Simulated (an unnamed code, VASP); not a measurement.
# SnPt: VASP beside the unnamed code, part 2 of 2

Aim: how closely do two programs agree when they are given the same cell, functional and k mesh? The cell is generated by rule, not measured, and may not be a known phase. The structure shown is the start of the unnamed-code relaxation below; VASP solves that cell, so the two are compared at the walk's first step.

VASP 6.6.1 and the unnamed code.

So far. Step 3 (VASP: single point, PBEsol, start cell, pair 1): The run ends at a pressure of 3.99 GPa, with forces up to 0.39 eV/Å.

### 6. VASP: single point, PBEsol, start cell, pair 2

Level of this step: PBEsol; plane waves and PAW (Pt, Sn_d); invented cell (VASP).

The same cell, functional, mesh and smearing now go to VASP, with its own data sets.

Input file INCAR:

```
SYSTEM = SnPt
PREC = Accurate
ENCUT = 400
EDIFF = 1E-06
NELM = 120
ISMEAR = 1
SIGMA = 0.15
LREAL = .FALSE.
ALGO = Normal
GGA = PS
NBANDS = 30
LASPH = .TRUE.
LORBIT = 11
LWAVE = .FALSE.
LCHARG = .FALSE.
ISIF = 2
GGA_COMPAT = .FALSE.
KPAR = 2
```

Input file POSCAR:

```
SnPt
1.0
    4.2593970000      0.0000030000      0.0000000000
   -2.1297010000      3.6887450000      0.0000000000
    0.0000000000      0.0000000000      7.0064630000
Pt Sn
2 2
Direct
    0.3333332099      0.6666665763      0.0027153501
    0.6666667901      0.3333334237      0.5027152787
    0.3333332099      0.6666665763      0.3722847034
    0.6666667901      0.3333334237      0.8722847748
```

Input file KPOINTS:

```
Automatic mesh
0
Gamma
12 12 6
0 0 0
```

PAW data sets: Pt and Sn_d (PBE family, release 64).

Started as:

```console
$ mpirun -np 2 vasp_std
```

Numbers of over 12 decimals in the logs are rounded to 6 here.

Log:

```text
[banner, memory and clock lines left out]
running    2 mpi-ranks, on    1 nodes
[...]
[... a notice as in an earlier step ...]

 LDA part: xc-table for (Slater+PW92), standard interpolation
 POSCAR, INCAR and KPOINTS ok, starting setup
[...]
entering main loop
       N       E                     dE             d eps       ncg     rms          rms(c)
DAV:   1     0.432665262325E+03    0.43267E+03   -0.20264E+04  4804   0.183E+03
DAV:   2     0.310483143881E+02   -0.40162E+03   -0.38360E+03  4902   0.516E+02
DAV:   3    -0.208634876011E+02   -0.51912E+02   -0.49756E+02  5158   0.159E+02
DAV:   4    -0.229267965745E+02   -0.20633E+01   -0.20526E+01  5276   0.357E+01
[...]
DAV:  11    -0.225603717227E+02   -0.11085E-04   -0.27127E-05  5362   0.364E-02    0.108E-02
DAV:  12    -0.225603740602E+02   -0.23376E-05   -0.55911E-06  5196   0.254E-02    0.240E-03
DAV:  13    -0.225603740920E+02   -0.31765E-07   -0.55940E-07  3044   0.581E-03
   1 F= -.22560374E+02 E0= -.22560500E+02  d E =0.378951E-03
```

From OUTCAR (step 6):

```text
  Total       -2.5983384     -2.5983391     -1.2215101     -0.0000001      0.0000000      0.0000000
  in kB      -37.8164309    -37.8164410    -17.7779580     -0.0000010      0.0000000      0.0000000
  external PRESSURE =     -31.1369433 kB  Pullay stress =       0.0000000 kB

 POSITION                                       TOTAL-FORCE (eV/Angst)
 -----------------------------------------------------------------------------------
     -0.00000      2.45916      0.01903         0.000000     -0.000000     -0.288488
      2.12970      1.22958      3.52226        -0.000000      0.000000     -0.288488
     -0.00000      2.45916      2.60840         0.000000     -0.000000      0.288488
      2.12970      1.22958      6.11163         0.000000      0.000000      0.288488
 -----------------------------------------------------------------------------------
    total drift:                               -0.000276     -0.000276     -0.001787

  FREE ENERGIE OF THE ION-ELECTRON SYSTEM (eV)
  ---------------------------------------------------
  free  energy   TOTEN  =       -22.5603740920 eV

  energy  without entropy=      -22.5607530432  energy(sigma->0) =      -22.56050041

[... 1 part as in an earlier step ...]

[... 2 further parts left out ...]
[key lines of the parts left out:]
E-fermi :   5.4427
```

The run ends at a pressure of -3.11 GPa, with forces up to 0.29 eV/Å.

### 7. Comparison

What differs besides the data sets and the points named for the pairs above, as far as they apply: the data sets hold 64 valence electrons in the unnamed code (on its default PAW (the set named soft_2) files) and 48 in VASP. Total energies have different zeros and are not compared.

Forces (eV/Å; atoms numbered as in POSCAR):

```csv
atom,"unnamed code x, y, z","VASP x, y, z"
Pt1,"0.000, 0.000, -0.287","0.000, 0.000, -0.288"
Pt2,"0.000, 0.000, -0.287","0.000, 0.000, -0.288"
Sn3,"0.000, 0.000, 0.287","0.000, 0.000, 0.288"
Sn4,"0.000, 0.000, 0.287","0.000, 0.000, 0.288"
```

The forces differ by 0.8 meV/Å r.m.s., which is 0.5 % of the r.m.s. force of 0.167 eV/Å (both taken over all components).

### 8. The unnamed code: relaxation, PBEsol

The two programs are compared at the cell with which this relaxation starts, whose forces are those of its first step. The cell compared in this pair holds 97.51 Å³, against 110.08 Å³ for the pair before.

The structure compared here is the start of the unnamed-code relaxation; VASP solves that cell, so the two are compared at the walk's first step.

Input file input.yaml:

```yaml
crystal:
  lattice:
    - [4.0088445169, 2.6687e-06, 0.0]
    - [-2.0044245695, 3.4717598571, 0.0]
    - [0.0, 0.0, 7.0064632672]
  atoms:
    - { symbol: Pt, position: [0.3333333333, 0.6666666667, 0.0027153186] }
    - { symbol: Pt, position: [0.6666666667, 0.3333333333, 0.5027153186] }
    - { symbol: Sn, position: [0.3333333333, 0.6666666667, 0.3722846814] }
    - { symbol: Sn, position: [0.6666666667, 0.3333333333, 0.8722846814] }
kpoints:
  mp_grid: { grid: [12, 12, 6] }
hamiltonian:
  xc: pbesol
scf:
  occupations: { method: methfessel_paxton, width: 0.15 }
output:
  forces: true
  stress: true
  eigenvalues: true
  write_density: true
  write_potential: true
  elf: true
  volumetric_format: npy
relax:
  adjacent_minimum: "off"
  f_tol: 0.001
  max_steps: 60
  cell: { stress_tol: 0.02, fix: [a, b, gamma] }
```

Started as:

```console
$ dft run input.yaml --threads 8 --pin off --max-ram 14336MiB --backend cpu --events-out ev --progress --plain --runs-dir out
```

Log:

```text
[...]
Crystal: 4 atoms, lattice volume = 97.514 Å³
Basis set: ecut = 420 eV, 1931 PW (Γ), exchange–correlation on 54×54×96 points (8 copies of the dense FFT grid, shifted against one another)
Bands: 39, of which v1, the nominal top of the filled ones, is band 32 counted from 1 (31 counted from 0)
Symmetry: 12 space group operations
[...]
k-points: 76 of 864 (time reversal used)
[...]
--- Relaxed structure (7 steps of the walk, 7 accepted, 2 SCFs on fresh bases) ---
[...]
cell:  # Å, volume = 104.9180 Å³
    - [4.008845, 2.6686353393840085e-6, 0]
    - [-2.004425, 3.471760, 0]
    - [0, 0, 7.538430]
  atoms:
    - { symbol: Pt, position: [0.333333, 0.666667, 0.014842] }
    - { symbol: Pt, position: [0.666667, 0.333333, 0.514842] }
    - { symbol: Sn, position: [0.333333, 0.666667, 0.360158] }
    - { symbol: Sn, position: [0.666667, 0.333333, 0.860158] }
[key lines of the parts left out:]
SCF converged after 4 iterations
Free energy (F): -36667.392237 eV
Fermi energy:    10.943207 eV
P = ⅓ Tr σ = -1.0816 GPa (-10.816 kbar)
```

Run time: 84 s. Hardware: 8 threads of Arm Neoverse N1, shared host.

### 9. VASP: single point, PBEsol, start cell, pair 3

The same cell, functional, mesh and smearing now go to VASP, with its own data sets.

INCAR is that of step 6.

Input file POSCAR:

```
SnPt
1.0
    4.0088450000      0.0000030000      0.0000000000
   -2.0044250000      3.4717600000      0.0000000000
    0.0000000000      0.0000000000      7.0064630000
Pt Sn
2 2
Direct
    0.3333331542      0.6666664746      0.0027153501
    0.6666664524      0.3333332373      0.5027152787
    0.3333331542      0.6666664746      0.3722847034
    0.6666664524      0.3333332373      0.8722847748
```

KPOINTS is that of step 6.

Started as:

```console
$ mpirun -np 2 vasp_std
```

Log:

```text
[... set-up lines as in an earlier step ...]
 entering main loop
       N       E                     dE             d eps       ncg     rms          rms(c)
DAV:   1     0.442866216624E+03    0.44287E+03   -0.20275E+04  4790   0.192E+03
DAV:   2     0.320023897835E+02   -0.41086E+03   -0.39240E+03  4898   0.532E+02
DAV:   3    -0.207310788644E+02   -0.52733E+02   -0.50736E+02  5120   0.163E+02
DAV:   4    -0.227890575128E+02   -0.20580E+01   -0.20489E+01  5312   0.362E+01
[...]
DAV:  11    -0.223455664297E+02    0.15415E-05   -0.31597E-05  5172   0.452E-02    0.151E-02
DAV:  12    -0.223455693805E+02   -0.29508E-05   -0.49920E-06  4632   0.166E-02    0.406E-03
DAV:  13    -0.223455690301E+02    0.35038E-06   -0.30176E-07  2988   0.520E-03
   1 F= -.22345569E+02 E0= -.22345194E+02  d E =-.112371E-02
```

From OUTCAR (step 9):

```text
  Total        6.7683828      6.7683824      3.0780178      0.0000002      0.0000000      0.0000000
  in kB      111.2058201    111.2058130     50.5724195      0.0000031      0.0000000      0.0000000
  external PRESSURE =      90.9946842 kB  Pullay stress =       0.0000000 kB

 POSITION                                       TOTAL-FORCE (eV/Angst)
 -----------------------------------------------------------------------------------
     -0.00000      2.31451      0.01903         0.000000     -0.000000      0.908507
      2.00442      1.15725      3.52226        -0.000000      0.000000      0.908507
     -0.00000      2.31451      2.60840         0.000000      0.000000     -0.908507
      2.00442      1.15725      6.11163        -0.000000      0.000000     -0.908507
 -----------------------------------------------------------------------------------
    total drift:                                0.000750      0.000756     -0.002001

  FREE ENERGIE OF THE ION-ELECTRON SYSTEM (eV)
  ---------------------------------------------------
  free  energy   TOTEN  =       -22.3455690301 eV

  energy  without entropy=      -22.3444453162  energy(sigma->0) =      -22.34519446

[... 1 part as in an earlier step ...]

[... 2 further parts left out ...]
[key lines of the parts left out:]
E-fermi :   6.8764
```

The run ends at a pressure of 9.10 GPa, with forces up to 0.91 eV/Å.

### 10. Differences

What differs besides the data sets and the points named for the pairs above, as far as they apply: the data sets hold 64 valence electrons in the unnamed code (on its default PAW (the set named soft_2) files) and 48 in VASP. Total energies have different zeros and are not compared.

Forces (eV/Å; atoms numbered as in POSCAR):

```csv
atom,"unnamed code x, y, z","VASP x, y, z"
Pt1,"0.000, 0.000, 0.901","0.000, 0.000, 0.909"
Pt2,"0.000, 0.000, 0.901","0.000, 0.000, 0.909"
Sn3,"0.000, 0.000, -0.901","0.000, 0.000, -0.909"
Sn4,"0.000, 0.000, -0.901","0.000, 0.000, -0.909"
```

The forces differ by 4.6 meV/Å r.m.s., which is 0.9 % of the r.m.s. force of 0.525 eV/Å (both taken over all components).

### 11. Outcome

| Quantity | Value |
| --- | --- |
| r.m.s. force difference (single point, PBEsol, start cell, pair 1) | 0.94 % of the r.m.s. force |
| r.m.s. force difference (single point, PBEsol, start cell, pair 2) | 0.85 meV/Å |
| r.m.s. force difference (single point, PBEsol, start cell, pair 3) | 0.87 % of the r.m.s. force |

**Reading.** The r.m.s. force difference is 0.94 % of the r.m.s. force (single point, PBEsol, start cell, pair 1), within the 3 % picked in this series as the mark of a large difference. The data sets hold unlike numbers of valence electrons (64 in the unnamed code and 48 in VASP), so part of the differences may come from the potentials. 5 further pairs of this series are not shown here. Such differences can come from data sets, numerical settings and the points named under the comparisons, not from the functional's error against experiment.

[Lines on the potential files, build, host, timing and source positions are cut from VASP's logs without a mark.]

[Logs are printed without paths, hosts, clocks, repeated set-up lines and the standing remarks that a program may print on its own settings, such as how far it seeks lower states.]

[Hosts, paths, dates, database ids (printed as entryN), source tags and the programs' standing remarks are cut or masked in the printed files.]

[VASP runs that did not converge can be left out without a line of their own.]
